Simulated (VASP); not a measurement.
# Li2Pt (P-3m1) in VASP: a series of runs

Runs on Li2Pt. Level: PBEsol. Tasks: single point.

All numbers are computed with VASP 6.6.1; they aren't measurements. Logs are shortened: lines on timing, memory, paths and dates and some standing lists are left out, and cuts for length are marked.

### 1 The cell of the first run

The structure is trigonal, space group P-3m1 (No. 164). The conventional cell has a = 2.672 Å, b = 2.672 Å, c = 6.286 Å, α = 90.00°, β = 90.00°, γ = 120.00°. Within 3.3 Å of Pt (site symmetry -3m) lie 6 Li at 2.52 Å and 6 Pt at 2.67 Å. Within 3.3 Å of Li (site symmetry 3m) lie 3 Pt at 2.52 Å and 9 Li at 2.67 to 2.76 Å.

### 2 Single point, PBEsol

Contents of INCAR:

```
SYSTEM = Li2Pt
PREC     = Accurate       ! precision mode
ENCUT    = 520            ! plane-wave cutoff, eV
EDIFF    = 1E-7           ! SCF threshold, eV
ISMEAR   = -1             ! smearing method
SIGMA    = 0.1            ! smearing width, eV
LREAL    = .FALSE.        ! projectors in reciprocal space
LASPH    = .TRUE.         ! aspherical terms in the spheres
NELM     = 60             ! most SCF steps
ALGO     = Normal         ! electronic algorithm
ISIF     = 2              ! what is computed and relaxed
LWAVE    = .FALSE.        ! write WAVECAR
LCHARG   = .FALSE.        ! write CHGCAR
GGA      = PS             ! functional
NBANDS   = 15             ! bands
```

Contents of KPOINTS:

```
Automatic mesh
0
G
  9 9 5
  0 0 0
```

Contents of POSCAR:

```
Li2Pt
1.0
    2.6718038636      0.0000000000      0.0000000000
   -1.3359019318      2.3138500198      0.0000000000
    0.0000000000      0.0000000000      6.2858661135
Pt Li
1 2
Direct
    0.0000000000      0.0000000000      0.0000000000
    0.3333333333      0.6666666667      0.3178300925
    0.6666666667      0.3333333333      0.6821699075
```

Potentials or basis: VASP PAW PBE potentials, release 64 (Pt, Li_sv).

The run is started by

```console
$ cat potpaw_PBE.64/Pt/POTCAR potpaw_PBE.64/Li_sv/POTCAR > POTCAR
$ mpirun -np 1 vasp_std > vasp.out
```

OUTCAR:

```text
SYSTEM = Li2Pt
   PREC = Accurate
   ENCUT = 520
   EDIFF = 1E-7
   ISMEAR = -1
   LREAL = .FALSE.
   LASPH = .TRUE.
   NELM = 60
   ISIF = 2
   GGA = PS

 ion  position               nearest neighbor table
   1  0.000  0.000  0.000-   2 2.52   3 2.52   2 2.52   3 2.52   3 2.52   2 2.52
   2  0.333  0.667  0.318-   1 2.52   1 2.52   1 2.52
   3  0.667  0.333  0.682-   1 2.52   1 2.52   1 2.52

  LATTYP: Found a hexagonal cell.
 ALAT       =     2.6718038636
 C/A-ratio  =     2.3526674990

  Lattice vectors:

 A1 = (   2.6718038636,   0.0000000000,   0.0000000000)
 A2 = (  -1.3359019318,   2.3138500198,   0.0000000000)
 A3 = (   0.0000000000,   0.0000000000,   6.2858661135)

Analysis of symmetry for initial positions (statically):
=====================================================================
 Subroutine PRICEL returns:
 Original cell was already a primitive cell.

 Routine SETGRP: Setting up the symmetry group for a
 hexagonal supercell.

 Subroutine GETGRP returns: Found 12 space group operations
 (whereof 12 operations were pure point group operations)
 out of a pool of 24 trial point group operations.

The static configuration has the point symmetry D_3d.

Analysis of symmetry for dynamics (positions and initial velocities):
=====================================================================
 Subroutine PRICEL returns:
 Original cell was already a primitive cell.

 Routine SETGRP: Setting up the symmetry group for a
 hexagonal supercell.

 Subroutine GETGRP returns: Found 12 space group operations
 (whereof 12 operations were pure point group operations)
 out of a pool of 24 trial point group operations.

The dynamic configuration has the point symmetry D_3d.

 Subroutine INISYM returns: Found 12 space group operations
 (whereof 12 operations are pure point group operations),
 and found     1 'primitive' translations

----------------------------------------------------------------------------------------

                                     Primitive cell

  volume of cell :      38.8602

  direct lattice vectors                    reciprocal lattice vectors
     2.671803864  0.000000000  0.000000000     0.374278971  0.216090064  0.000000000
    -1.335901932  2.313850020  0.000000000     0.000000000  0.432180129  0.000000000
     0.000000000  0.000000000  6.285866114     0.000000000  0.000000000  0.159087066

  length of vectors
     2.671803864  2.671803864  6.285866114     0.432180129  0.432180129  0.159087066

  position of ions in fractional coordinates (direct lattice)
     0.000000000  0.000000000  0.000000000
     0.333333333  0.666666667  0.317830093
     0.666666667  0.333333333  0.682169907

  ion indices of the primitive-cell ions
   primitive index   ion index
                 1           1
                 2           2
                 3           3

----------------------------------------------------------------------------------------

 KPOINTS: Automatic mesh

Automatic generation of k-mesh.
 Grid dimensions read from file:
 generate k-points for:    9    9    5

 Generating k-lattice:

  Cartesian coordinates                     Fractional coordinates (reciprocal lattice)
     0.041586552  0.024010007  0.000000000     0.111111111 -0.000000000  0.000000000
     0.000000000  0.048020014  0.000000000     0.000000000  0.111111111  0.000000000
     0.000000000  0.000000000  0.031817413     0.000000000  0.000000000  0.200000000

  Length of vectors
     0.048020014  0.048020014  0.031817413

  Shift w.r.t. Gamma in fractional coordinates (k-lattice)
     0.000000000  0.000000000  0.000000000

 Subroutine IBZKPT returns following result:
 ===========================================

 Found     50 irreducible k-points:

 Following reciprocal coordinates:
            Coordinates               Weight
  0.000000  0.000000  0.000000      1.000000
  0.111111  0.000000  0.000000      6.000000
  0.222222  0.000000  0.000000      6.000000
  0.333333  0.000000  0.000000      6.000000
  0.444444  0.000000  0.000000      6.000000
  0.111111  0.111111  0.000000      6.000000
[... 16 lines left out ...]
  0.222222  0.111111  0.200000     12.000000
 -0.111111  0.333333  0.200000     12.000000
 [... further k-points ...]
   k-points           NKPTS =     50   k-points in BZ     NKDIM =     50   number of bands    NBANDS=     15
   number of dos      NEDOS =    301   number of ions     NIONS =      3
   total plane-waves  NPLWV =  19200
   dimension x,y,z NGX =    20 NGY =   20 NGZ =   48
   dimension x,y,z NGXF=    40 NGYF=   40 NGZF=   96
   ions per type =               1   2
   NGX,Y,Z   is equivalent  to a cutoff of  12.44, 12.44, 12.69 a.u.
   NGXF,Y,Z  is equivalent  to a cutoff of  24.89, 24.89, 25.39 a.u.
 SYSTEM =  Li2Pt
   PREC   = accura    normal or accurate (medium, high low for compatibility)
   ISTART =      0    job   : 0-new  1-cont  2-samecut
   ICHARG =      2    charge: 1-file 2-atom 10-const
   ISPIN  =      1    spin polarized calculation?
   LNONCOLLINEAR =      F non collinear calculations
   LSORBIT =      F    spin-orbit coupling
   LASPH  =      T    aspherical Exc in radial PAW
   ENCUT  =  520.0 eV  38.22 Ry    6.18 a.u.   4.97  4.97 11.69*2*pi/ulx,y,z
   NELM   =     60;   NELMIN=  2; NELMDL= -5     # of ELM steps
   EDIFF  = 0.1E-06   stopping-criterion for ELM
   LREAL  =      F    real-space projection
   EDIFFG = 0.1E-05   stopping-criterion for IOM
   NSW    =      0    number of steps for IOM
   IBRION =     -1    ionic relax: 0-MD 1-quasi-New 2-CG
   NFREE  =      0    steps in history (QN), initial steepest desc. (CG)
   ISIF   =      2    stress and relaxation
   ISYM   =      2    0-nonsym 1-usesym 2-fastsym
   POTIM  = 0.5000    time-step for ionic-motion
   TEBEG  =    0.0;   TEEND  =   0.0 temperature during run
   PSTRESS=    0.0 pullay stress
   NELECT =      16.0000    total number of electrons
   NUPDOWN=      -1.0000    fix difference up-down
   EMIN   =  10.00;   EMAX   =-10.00  energy-range for DOS
   EFERMI =   0.00;   METHOD = LEGACY
   ISMEAR =    -1;   SIGMA  =   0.10  broadening in eV -4-tet -1-fermi 0-gaus
   EFERMI_NEDOS =   21; number of points for ismear=-14 and -15
   IALGO  =     38    algorithm
   IMIX   =      4    mixing-type and parameters
     AMIX     =   0.40;   BMIX     =  1.00
     AMIX_MAG =   1.60;   BMIX_MAG =  1.00
  volume/ion in A,a.u.               =      12.95        87.41
  Fermi-wavevector in a.u.,A,eV,Ry     =   1.217904  2.301506 20.181400  1.483291
  Thomas-Fermi vector in A             =   2.353209
   LORBIT       =      0    0 simple, 1 ext, 2 COOP (PROOUT), +10 PAW based schemes
   GGA     = PS    functional components
   LHFCALC =     F    Hartree Fock is set to
   AEXX    =    0.0000 exact exchange contribution
   IVDW    =     0    specifies the selected vdW correction
   LEPSILON=     F    determine dielectric tensor
   LRPA    =     F    only Hartree local field effects (RPA)
 non-spin polarized calculation
  energy-cutoff  :      520.00
  volume of cell :       38.86
 maximum number of plane-waves:      1065
   NGX =  9   NGY =  9   NGZ = 23

 number of electron      16.0000005 magnetization

 Free energy of the ion-electron system (eV)
  ---------------------------------------------------
  ext. energy  EPLUGINS =         0.00000000
  ---------------------------------------------------
  free energy    TOTEN  =       -11.90415615 eV

  energy without entropy =      -11.87950026  energy(sigma->0) =      -11.89182820

 E-fermi :   5.8686     XC(G=0): -10.3911

 val. band max:        5.7973402394   @ k =   0.3333   0.1111   0.4000
 cond. band min:       6.0030443451   @ k =  -0.1111   0.4444   0.2000
 fundamental gap:      0.2057041057
 Fermi energy:         5.8686068979

 k-point     1 :       0.0000    0.0000    0.0000
  band No.  band energies     occupation
      1     -39.2572      2.00000
      2     -39.2234      2.00000
      3      -3.0757      2.00000
      4       0.9175      2.00000
      5       2.0560      2.00000
      6       2.0560      2.00000
      7       3.9321      2.00000
      8       4.1217      2.00000
      9       4.7097      1.99998
     10       4.7097      1.99998
     11      13.9485      0.00000
     12      17.6413      0.00000
     13      21.5142      0.00000
     14      23.0643      0.00000
     15      23.0696      0.00000

 k-point     2 :       0.1111    0.0000    0.0000
  band No.  band energies     occupation
      1     -39.2493      2.00000
      2     -39.2176      2.00000
      3      -2.5633      2.00000
      4       1.0704      2.00000
      5       1.7844      2.00000
      6       2.4385      2.00000
      7       3.0546      2.00000
      8       4.1911      2.00000
      9       4.6005      1.99999
     10       5.6893      1.71452
     11      14.3076      0.00000
     12      17.5507      0.00000
     13      20.4970      0.00000
     14      21.3096      0.00000
     15      22.2872      0.00000

 k-point     3 :       0.2222    0.0000    0.0000
  band No.  band energies     occupation
      1     -39.2291      2.00000
      2     -39.2032      2.00000
      3      -1.3556      2.00000
      4       1.2437      2.00000
      5       1.7338      2.00000
      6       1.8800      2.00000
      7       3.5041      2.00000
      8       4.3348      2.00000
      9       4.9491      1.99980
     10       6.6894      0.00054
     11      14.8827      0.00000
     12      17.0824      0.00000
     13      17.4905      0.00000
     14      19.4013      0.00000
     15      20.1420      0.00000
[... 343 lines left out ...]
 k-point    23 :       0.2222    0.1111    0.2000
  band No.  band energies     occupation
      1     -39.2130      2.00000
      2     -39.1926      2.00000
      3      -0.4603      2.00000
      4       1.2085      2.00000
      5       1.3393      2.00000
      6       1.9817      2.00000
      7       3.9028      2.00000
      8       4.8379      1.99993
      9       5.2599      1.99547
     10       7.9836      0.00000
     11      14.2154      0.00000
     12      15.2741      0.00000
     13      16.6171      0.00000
     14      18.6070      0.00000
     15      18.8392      0.00000

 k-point    24 :      -0.1111    0.3333    0.2000
  band No.  band energies     occupation
      1     -39.2132      2.00000
      2     -39.1924      2.00000
      3      -0.4548      2.00000
      4       1.2012      2.00000
      5       1.3365      2.00000
      6       1.9953      2.00000
      7       3.8900      2.00000
      8       4.8083      1.99995
      9       5.1673      1.99820
     10       8.3536      0.00000
     11      13.4015      0.00000
     12      15.4120      0.00000
     13      17.0012      0.00000
     14      17.9166      0.00000
     15      19.9169      0.00000

 [... further k-points ...]
[... 5 lines left out ...]
  --------------------------------------------------------------------------------------
  -------------------------------------------------------------------------------------
  Total        2.3712558      2.3712558      2.4405404      0.0000000      0.0000000      0.0000000
  in kB       97.7651535     97.7651535    100.6217070      0.0000000      0.0000000      0.0000000
  external PRESSURE =      98.7173380 kB  Pullay stress =       0.0000000 kB

 VOLUME and BASIS-vectors are now :
 -----------------------------------------------------------------------------
  energy-cutoff  :      520.00
  volume of cell :       38.86
      direct lattice vectors                 reciprocal lattice vectors
     2.671803864  0.000000000  0.000000000     0.374278971  0.216090064  0.000000000
    -1.335901932  2.313850020  0.000000000     0.000000000  0.432180129  0.000000000
     0.000000000  0.000000000  6.285866114     0.000000000  0.000000000  0.159087066

 POSITION                                       TOTAL-FORCE (eV/Angst)
 -----------------------------------------------------------------------------------
      0.00000      0.00000      0.00000         0.000000      0.000000      0.000000
     -0.00000      1.54257      1.99784         0.000000      0.000000      0.007200
      1.33590      0.77128      4.28803        -0.000000      0.000000     -0.007200
 -----------------------------------------------------------------------------------
    total drift:                                0.000000     -0.000000      0.000000

  FREE ENERGIE OF THE ION-ELECTRON SYSTEM (eV)
  ---------------------------------------------------
  free  energy   TOTEN  =       -11.9041561513 eV

  energy  without entropy=      -11.8795002578  energy(sigma->0) =      -11.89182820
```

It took 13 s on 1 thread of Intel Xeon 6975P-C (Granite Rapids), shared host; peak memory 0.16 GiB.

What came out:

- Free energy: -11.9042 eV
- Largest force: 0.007 eV/Å
- Band gap on the k mesh: zero (bands 8 and 9 overlap by 4.35 eV)

Forces on the atoms (eV/Å):
```
Pt   0.000  0.000  0.000
Li   0.000  0.000  0.007
Li   0.000  0.000 -0.007
```

Levels at points of the mesh, in eV from the Fermi level:
```csv
k point,band 6,band 7,band 8,band 9,band 10,band 11
"(0.00, 0.00, 0.00)",-3.81,-1.94,-1.75,-1.16,-1.16,8.08
```

Caveat: the cutoff is under 1.25 times the usual one of these potentials, so pressure, stress and relaxed cells hold a basis-set (Pulay) error; the PAW data sets were made with another functional, which shifts forces and pressure a little; spin-orbit coupling is left out, which moves the levels of the heavy elements.

### 3 Single point, PBEsol

This run uses another cell than the first one, of 14.68 Å³/atom.

Contents of INCAR:

```
SYSTEM = Li2Pt
  PREC = Accurate
  ENCUT = 520
  EDIFF = 1E-7
  ISMEAR = -1
  SIGMA = 0.1
  LREAL = .False.
  LASPH = .True.
  NELM = 100
  ALGO = Normal
  ISIF = 2
  LWAVE = .False.
  LCHARG = .False.
  GGA = PS
  NBANDS = 15
```

Contents of KPOINTS:

```
regular mesh
0
Gamma
  9 9 5
  0 0 0
```

Contents of POSCAR:

```
Li2Pt
1.0
    2.7427868440      0.0000000000      0.0000000000
   -1.3713934220      2.3753230840      0.0000000000
    0.0000000000      0.0000000000      6.7607659973
Pt Li
1 2
Direct
    0.0000000000      0.0000000000      0.0000000000
    0.3333333333      0.6666666667      0.3048598965
    0.6666666667      0.3333333333      0.6951401035
```

Potentials or basis: VASP PAW PBE potentials, release 64 (Pt, Li_sv).

The run is started by

```console
$ cat potpaw_PBE.64/Pt/POTCAR potpaw_PBE.64/Li_sv/POTCAR > POTCAR
$ mpirun -np 1 vasp_std > vasp.out
```

Run time: 14 s. Hardware: 1 thread of Intel Xeon 6975P-C (Granite Rapids), shared host; peak memory 0.17 GiB.

Results (log left out):

```
Free energy            : -12.0509 eV
Band gap on the k mesh : zero (bands 8 and 9 overlap by 4.21 eV)
```

Levels at points of the mesh, in eV from the Fermi level:
```tsv
k point	band 4	band 5	band 6	band 7	band 8	band 9	band 10	band 11	band 12	band 13
(0.00, 0.00, 0.00)	-4.58	-3.45	-3.45	-1.99	-1.78	-1.14	-1.14	6.33	10.17	15.58
```

Caveat: the cutoff is under 1.25 times the usual one of these potentials, so pressure, stress and relaxed cells hold a basis-set (Pulay) error; the PAW data sets were made with another functional, which shifts forces and pressure a little; spin-orbit coupling is left out, which moves the levels of the heavy elements.
